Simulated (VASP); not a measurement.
```xyz
7
Lattice="7.2578 0.0000 0.0000 0.0000 7.2578 0.0000 0.0000 0.0000 4.5795" Properties=species:S:1:pos:R:3 pbc="T T T"
Cs     0.0000     3.6289     2.2898
Cs     3.6289     0.0000     2.2898
Pd     0.0000     0.0000     0.0000
Cl     1.6040     1.6040     0.0000
Cl     5.6539     1.6040     0.0000
Cl     5.6539     5.6539     0.0000
Cl     1.6040     5.6539     0.0000
```

These are PBEsol GGA, VASP's PBE PAW potentials (set 64) (plane waves; VASP) values and carry that method's errors. Run with 300 eV cut-off, 3×3×5 Γ-centred mesh, Gaussian smearing of 0.050 eV, potentials Cs_sv Pd Cl.

At this cut-off the stress carries a Pulay error, which pulls relaxed volumes low. Energy and stress use the plane-wave basis of the starting cell.

### Question
The ions, cell shape and volume are relaxed. Predict the relaxed structure.

### Answer

```xyz
7
Lattice="7.3148 0.0000 0.0000 0.0000 7.3148 0.0000 0.0000 0.0000 4.6041" Properties=species:S:1:pos:R:3 pbc="T T T"
Cs     0.0000     3.6574     2.3021
Cs     3.6574     0.0000     2.3021
Pd     0.0000     0.0000     0.0000
Cl     1.6216     1.6216     0.0000
Cl     5.6932     1.6216     0.0000
Cl     5.6932     5.6932     0.0000
Cl     1.6216     5.6932     0.0000
```
Space group P4/mmm (123), at a tolerance of 0.03 Å.

### Question
How do energy and volume change from the first to the last step?

### Answer
The energy (σ→0) changes by -2.8 meV/atom and the volume by +2.1 %, in 6 ionic steps.

The structure comes from a measured Cs2PdCl4 entry of the Crystallography Open Database, whose conditions weren't checked. Its cell was scaled before this run relaxed it, so the volume change isn't a difference from the measured volume. Symmetry was kept, so distortions that lower it aren't found. The run is one of a series of settings (EDIFFG = -0.01, IBRION = 2, ISIF = 3, NSW = 50 against the base run), some of them coarse on purpose.
